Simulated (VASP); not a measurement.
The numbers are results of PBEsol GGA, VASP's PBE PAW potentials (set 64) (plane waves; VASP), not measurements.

VASP input:

POSCAR:
```
MgO
1
    3.0662276000     0.0000000000     0.0000000000
    0.0000000000     3.0662276000     0.0000000000
    0.0000000000     0.0000000000     4.1347785364
Mg O
2 2
Direct
  0.0000000000   0.0000000000   1.0000000000
  0.5000000000   0.5000000000   0.5000000000
  0.0000000000   0.0000000000   0.5000000000
  0.5000000000   0.5000000000   1.0000000000
```

### KPOINTS
```
Automatic mesh
0
Gamma
7 7 5
0 0 0
```

### INCAR
```
ALGO = Normal
EDIFF = 1E-6
EDIFFG = -0.01
ENCUT = 620
GGA = PS
IBRION = 2
ISIF = 3
ISMEAR = 0
LASPH = T
LATTICE_CONSTRAINTS = .FALSE. .FALSE. .TRUE.
LCHARG = F
LREAL = F
LWAVE = F
NELM = 100
NSW = 30
PREC = Accurate
SIGMA = 0.05
SYSTEM = MgO
```

POTCAR, in this order: Mg O (PBE.64 set). Program: vasp_std.

The run wrote:

File OSZICAR:
```
       N       E                     dE             d eps       ncg     rms          rms(c)
DAV:   1     0.775716157257E+02    0.77572E+02   -0.92249E+03   752   0.140E+03
DAV:   2    -0.231091771453E+02   -0.10068E+03   -0.92321E+02   992   0.252E+02
DAV:   3    -0.277260579200E+02   -0.46169E+01   -0.45991E+01   916   0.572E+01
DAV:   4    -0.277508479036E+02   -0.24790E-01   -0.24786E-01   788   0.489E+00
DAV:   5    -0.277509811711E+02   -0.13327E-03   -0.13326E-03   880   0.352E-01    0.941E+00
DAV:   6    -0.250457668430E+02    0.27052E+01   -0.98489E+00   800   0.277E+01    0.319E+00
DAV:   7    -0.249998660894E+02    0.45901E-01   -0.15867E-01   736   0.428E+00    0.189E+00
DAV:   8    -0.249727201943E+02    0.27146E-01   -0.59652E-02   776   0.351E+00    0.367E-01
DAV:   9    -0.249710414671E+02    0.16787E-02   -0.71343E-03   848   0.848E-01    0.832E-02
DAV:  10    -0.249711198961E+02   -0.78429E-04   -0.24393E-04   768   0.176E-01    0.103E-02
DAV:  11    -0.249711209180E+02   -0.10220E-05   -0.45749E-06   872   0.219E-02    0.492E-03
DAV:  12    -0.249711206444E+02    0.27357E-06   -0.22241E-07   480   0.553E-03
   1 F= -.24971121E+02 E0= -.24971121E+02  d E =-.249711E+02
```

OUTCAR:
```
------------------------ aborting loop because EDIFF is reached ----------------------------------------
  FORCE on cell =-STRESS in cart. coord.  units (eV):
  Direction    XX          YY          ZZ          XY          YZ          ZX
  --------------------------------------------------------------------------------------
  Total       -2.0644659     -2.0644659     -0.0027014      0.0000000      0.0000000     -0.0000000
  in kB      -85.0858336    -85.0858336     -0.1113380      0.0000000      0.0000000     -0.0000000
  external PRESSURE =     -56.7610017 kB  Pullay stress =       0.0000000 kB
  volume of cell :       38.87
      direct lattice vectors                 reciprocal lattice vectors
     3.066227600  0.000000000  0.000000000     0.326133650  0.000000000  0.000000000
     0.000000000  3.066227600  0.000000000     0.000000000  0.326133650  0.000000000
     0.000000000  0.000000000  4.134778536     0.000000000  0.000000000  0.241850922
  FREE ENERGIE OF THE ION-ELECTRON SYSTEM (eV)
  ---------------------------------------------------
  free  energy   TOTEN  =       -24.9711206444 eV

  energy  without entropy=      -24.9711206444  energy(sigma->0) =      -24.97112064

 reached required accuracy - stopping structural energy minimisation
```
(Selected blocks of OUTCAR.)

**OUTCAR**
```
 val. band max:        2.8077975328   @ k =   0.0000   0.0000   0.0000

 cond. band min:       7.0216771631   @ k =   0.0000   0.0000   0.0000


 Fermi energy:         3.0576648361

 k-point     1 :       0.0000    0.0000    0.0000
  band No.  band energies     occupation
      1     -14.2368      2.00000
      2     -12.6950      2.00000
      3      -1.0980      2.00000
      4       1.3297      2.00000
      5       1.3297      2.00000
      6       2.6889      2.00000
      7       2.8078      2.00000
      8       2.8078      2.00000
      9       7.0217      0.00000
     10      11.3359      0.00000
     11      12.2359      0.00000
     12      15.7481      0.00000

 k-point     2 :       0.1429    0.0000    0.0000
  band No.  band energies     occupation
      1     -14.1066      2.00000
      2     -12.6952      2.00000
      3      -0.9164      2.00000
      4       0.8225      2.00000
      5       1.4065      2.00000
      6       2.0190      2.00000
      7       2.5274      2.00000
      8       2.7431      2.00000
      9       7.8651      0.00000
     10      11.7881      0.00000
     11      12.8623      0.00000
     12      15.5413      0.00000

 k-point     3 :       0.2857    0.0000    0.0000
  band No.  band energies     occupation
      1     -13.7581      2.00000
      2     -12.7437      2.00000
      3      -0.3958      2.00000
      4      -0.0864      2.00000
      5       0.6848      2.00000
      6       1.6218      2.00000
      7       2.0354      2.00000
      8       2.5540      2.00000
      9       9.4448      0.00000
     10      12.3884      0.00000
     11      14.2697      0.00000
     12      15.0438      0.00000

 k-point     4 :       0.4286    0.0000    0.0000
  band No.  band energies     occupation
      1     -13.3138      2.00000
      2     -12.9397      2.00000
      3      -0.5743      2.00000
      4      -0.2979      2.00000
      5       0.3820      2.00000
      6       1.2627      2.00000
...
```

The compound is MgO in the rock salt structure. This is a bulk cell without surfaces, strained as a coherent (001) film would be: +3 % along both in-plane axes, counted from a cubic lattice constant of 4.21 Å, with only the c axis free to relax.
